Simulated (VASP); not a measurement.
Output of a VASP run:

File OUTCAR:
```
 ion  position               nearest neighbor table
   1  0.000  0.000  0.000-   2 2.55   3 2.55   3 2.55   2 2.55   3 2.55   2 2.55
   2  0.333  0.667  0.220-   1 2.55   1 2.55   1 2.55
   3  0.667  0.333  0.780-   1 2.55   1 2.55   1 2.55
  LATTYP: Found a hexagonal cell.
 ALAT       =     3.6484800488
 C/A-ratio  =     1.7971988786
 Subroutine PRICEL returns:
 Original cell was already a primitive cell.
 Subroutine GETGRP returns: Found 12 space group operations
The static configuration has the point symmetry D_3d.
The dynamic configuration has the point symmetry D_3d.
 Subroutine INISYM returns: Found 12 space group operations
 Subroutine IBZKPT returns following result:
 Found    112 irreducible k-points:

 Following reciprocal coordinates:
            Coordinates               Weight
  0.000000  0.000000  0.000000      1.000000
  0.076923  0.000000  0.000000      6.000000
  0.153846 -0.000000  0.000000      6.000000
  0.230769 -0.000000  0.000000      6.000000
  0.307692 -0.000000  0.000000      6.000000
  0.384615  0.000000  0.000000      6.000000
  0.461538 -0.000000  0.000000      6.000000
  0.076923  0.076923  0.000000      6.000000
  0.153846  0.076923  0.000000     12.000000
  0.230769  0.076923  0.000000     12.000000
  0.307692  0.076923  0.000000     12.000000
  0.384615  0.076923  0.000000     12.000000
  0.461538  0.076923  0.000000      6.000000
  0.153846  0.153846  0.000000      6.000000
  0.230769  0.153846  0.000000     12.000000
  0.307692  0.153846  0.000000     12.000000
  0.384615  0.153846  0.000000     12.000000
  0.230769  0.230769  0.000000      6.000000
  0.307692  0.230769  0.000000     12.000000
  0.384615  0.230769  0.000000      6.000000
  0.307692  0.307692  0.000000      6.000000
  0.000000  0.000000  0.166667      2.000000
  0.076923  0.000000  0.166667      6.000000
  0.000000  0.076923  0.166667      6.000000
  0.153846 -0.000000  0.166667      6.000000
 -0.000000  0.153846  0.166667      6.000000
  0.230769 -0.000000  0.166667      6.000000
 -0.000000  0.230769  0.166667      6.000000
  0.307692 -0.000000  0.166667      6.000000
 -0.000000  0.307692  0.166667      6.000000
  0.384615  0.000000  0.166667      6.000000
  0.000000  0.384615  0.166667      6.000000
  0.461538 -0.000000  0.166667      6.000000
 -0.000000  0.461538  0.166667      6.000000
  0.076923  0.076923  0.166667     12.000000
  0.153846  0.076923  0.166667     12.000000
 -0.076923  0.230769  0.166667     12.000000
  0.230769  0.076923  0.166667     12.000000
 -0.076923  0.307692  0.166667     12.000000
  0.307692  0.076923  0.166667     12.000000
   k-points           NKPTS =    112   k-points in BZ     NKDIM =    112   number of bands    NBANDS=     45
   number of dos      NEDOS =   1001   number of ions     NIONS =      3
   total plane-waves  NPLWV =  27648
   dimension x,y,z NGX =    24 NGY =   24 NGZ =   48
   dimension x,y,z NGXF=    48 NGYF=   48 NGZF=   96
   ions per type =               1   2
   PREC   = accura    normal or accurate (medium, high low for compatibility)
   ISTART =      0    job   : 0-new  1-cont  2-samecut
   ICHARG =      2    charge: 1-file 2-atom 10-const
   ISPIN  =      1    spin polarized calculation?
   LNONCOLLINEAR =      F non collinear calculations
   LSORBIT =      F    spin-orbit coupling
   INIWAV =      1    electr: 0-lowe 1-rand  2-diag
   ENCUT  =  400.0 eV  29.40 Ry    5.42 a.u.   5.95  5.95 10.69*2*pi/ulx,y,z
   NELM   =    100;   NELMIN=  2; NELMDL= -5     # of ELM steps
   EDIFF  = 0.1E-06   stopping-criterion for ELM
   LREAL  =      F    real-space projection
   NLSPLINE    = F    spline interpolate recip. space projectors
   LMAXMIX     =    6 max onsite mixed and CHGCAR
   VOSKOWN=      0    Vosko Wilk Nusair interpolation
   EDIFFG = 0.1E-05   stopping-criterion for IOM
   NSW    =      0    number of steps for IOM
...
```

File OSZICAR:
```
       N       E                     dE             d eps       ncg     rms          rms(c)
DAV:   1     0.876652719464E+02    0.87665E+02   -0.75078E+03 10120   0.348E+02
DAV:   2    -0.200968079734E+02   -0.10776E+03   -0.10169E+03 12218   0.119E+02
DAV:   3    -0.247644946054E+02   -0.46677E+01   -0.46215E+01 12193   0.207E+01
DAV:   4    -0.248048042237E+02   -0.40310E-01   -0.40302E-01 11814   0.207E+00
DAV:   5    -0.248052746941E+02   -0.47047E-03   -0.47046E-03 11919   0.217E-01    0.484E+01
DAV:   6    -0.230287299082E+02    0.17765E+01   -0.18583E+00 11302   0.404E+00    0.359E+01
DAV:   7    -0.230019375933E+02    0.26792E-01   -0.67890E-01 11478   0.303E+00    0.357E+00
DAV:   8    -0.229331108222E+02    0.68827E-01   -0.18299E-01 11038   0.131E+00    0.151E+00
DAV:   9    -0.229298047991E+02    0.33060E-02   -0.13891E-02 11849   0.421E-01    0.717E-01
DAV:  10    -0.229299345622E+02   -0.12976E-03   -0.28538E-03 11375   0.141E-01    0.140E-01
DAV:  11    -0.229299832165E+02   -0.48654E-04   -0.12801E-04 11382   0.332E-02    0.211E-01
DAV:  12    -0.229299771598E+02    0.60567E-05   -0.32777E-05 11563   0.162E-02    0.291E-02
DAV:  13    -0.229299791722E+02   -0.20123E-05   -0.37346E-06 11443   0.646E-03    0.540E-03
DAV:  14    -0.229299791864E+02   -0.14258E-07   -0.63743E-07 11562   0.234E-03
   1 F= -.22929979E+02 E0= -.22929979E+02  d E =-.111534E-21
 imaginary and real dielectric function
```

### OUTCAR
```
------------------------ aborting loop because EDIFF is reached ----------------------------------------
  FORCE on cell =-STRESS in cart. coord.  units (eV):
  Direction    XX          YY          ZZ          XY          YZ          ZX
  --------------------------------------------------------------------------------------
  Total       -0.0878616     -0.0878616      0.0445949      0.0000000     -0.0000000      0.0000000
  in kB       -1.8622889     -1.8622886      0.9452201      0.0000000     -0.0000000      0.0000000
  external PRESSURE =      -0.9264525 kB  Pullay stress =       0.0000000 kB
  volume of cell :       75.59
      direct lattice vectors                 reciprocal lattice vectors
     1.824240119 -3.159676353  0.000000000     0.274086725 -0.158244055  0.000000000
     1.824240119  3.159676353  0.000000000     0.274086725  0.158244055  0.000000000
     0.000000000  0.000000000  6.557044252     0.000000000  0.000000000  0.152507740
  FREE ENERGIE OF THE ION-ELECTRON SYSTEM (eV)
  ---------------------------------------------------
  free  energy   TOTEN  =       -22.9299791864 eV

  energy  without entropy=      -22.9299791864  energy(sigma->0) =      -22.92997919

 plasma frequency squared (from intraband transitions) (eV^2)
  --------------------------------------------------------------------------------------
       0.000      -0.000       0.000
      -0.000       0.000       0.000
       0.000       0.000       0.000

 plasma frequency squared (from interband transitions, int dw w eps(2)(w)) (eV^2)
  --------------------------------------------------------------------------------------
     413.342       0.000       0.000      -0.000       0.000       0.000
       0.000       0.000     413.342       0.000       0.000      -0.000
       0.000      -0.000       0.000       0.000     413.535       0.000
```
(Selected blocks of OUTCAR.)

POSCAR:
```
HfS2
1
    1.8242401190    -3.1596763528     0.0000000000
    1.8242401190     3.1596763528     0.0000000000
    0.0000000000     0.0000000000     6.5570442523
Hf S
1 2
Direct
  0.0000000000   0.0000000000   0.0000000000
  0.3333330000   0.6666670000   0.2199338795
  0.6666670000   0.3333330000   0.7800661205
```

Task: Reconstruct the remaining input files.

Result: Several could match; the one computed here: the input of the run itself, PBE GGA, plane waves, VASP's PBE PAW potentials (set 64).

INCAR:
```
SYSTEM = HfS2
PREC = Accurate
ENCUT = 400
EDIFF = 1E-7
NELM = 100
ALGO = Normal
LREAL = .FALSE.
LASPH = .TRUE.
ISMEAR = 0
SIGMA = 0.01
GGA = PE
LMAXMIX = 6
LWAVE = .FALSE.
LCHARG = .FALSE.
LOPTICS = .TRUE.
NBANDS = 45
NEDOS = 1001
CSHIFT = 0.1
```

### KPOINTS
```
Regular mesh
0
gamma
13 13 6
0 0 0
```

POTCAR, in this order: Hf_pv S (PBE.64 set). Program: vasp_std.

The dielectric response may not be converged in the k-mesh; for small gaps it tends to come out too large. Without a dispersion term in the relaxation, distances and binding between the weakly bound layers, chains or molecules are unreliable, and so is what depends on them.

The compound is HfS2 in the 1T layered structure. It was relaxed first, which changed the volume by +13 %.
